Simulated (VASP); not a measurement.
Level of theory: PBE GGA, VASP's PBE PAW potentials (set 64) (plane waves; VASP 6.6.1).

Input for VASP

File POSCAR:
```
AuZn(110) slab
1
    3.1858868945     0.0000000000     0.0000000000
    0.0000000000     4.5055247361     0.0000000000
    0.0000000000     0.0000000000    30.9402260444
Zn Au
7 7
Direct
  0.5000000000   0.0000000000   0.2797404558
  0.5000000000   0.5000000000   0.3531871483
  0.5000000000   0.0000000000   0.4277305930
  0.5000000000   0.5000000000   0.5000000000
  0.5000000000   0.0000000000   0.5722694070
  0.5000000000   0.5000000000   0.6468128517
  0.5000000000   0.0000000000   0.7202595442
  0.0000000000   0.5000000000   0.2820401545
  0.0000000000   0.0000000000   0.3557942910
  0.0000000000   0.5000000000   0.4268142522
  0.0000000000   0.0000000000   0.5000000000
  0.0000000000   0.5000000000   0.5731857478
  0.0000000000   0.0000000000   0.6442057090
  0.0000000000   0.5000000000   0.7179598455
```

**INCAR**
```
# general
SYSTEM =AuZn(110) slab
PREC   =Normal
ENCUT  =400
LREAL  =.False.
LASPH  =.True.

# electronic loop
EDIFF  =1E-6
NELM   =100
NELMIN =4
ALGO   =Normal
LMAXMIX=6

# smearing
ISMEAR =1
SIGMA  =0.1

# functional
GGA    =PE

# output
LWAVE  =.False.
LCHARG =.False.
LORBIT =11
LVHAR  =.True.

# other
LDIPOL =.True.
IDIPOL =3
DIPOL  =0.5 0.5 0.5
```

KPOINTS:
```
Automatic
0
Gamma
  9 6 1
```

POTCAR, in this order: Zn Au (PBE.64 set). Program: vasp_std. Read from the step before: WAVECAR.

Question: What will the output report for the number of irreducible k-points (NKPTS), largest plane-wave count, number of space-group operations, FFT grid (NGX, NGY, NGZ)?

Answer: 
| Quantity | Value |
|---|---|
| number of irreducible k-points (NKPTS) | 20 |
| largest plane-wave count | 8126 |
| number of space-group operations | 8 |
| FFT grid (NGX, NGY, NGZ) | 16 × 24 × 160 |

The cell is a thin slab with vacuum, built from AuZn (CsCl type): (110) face.
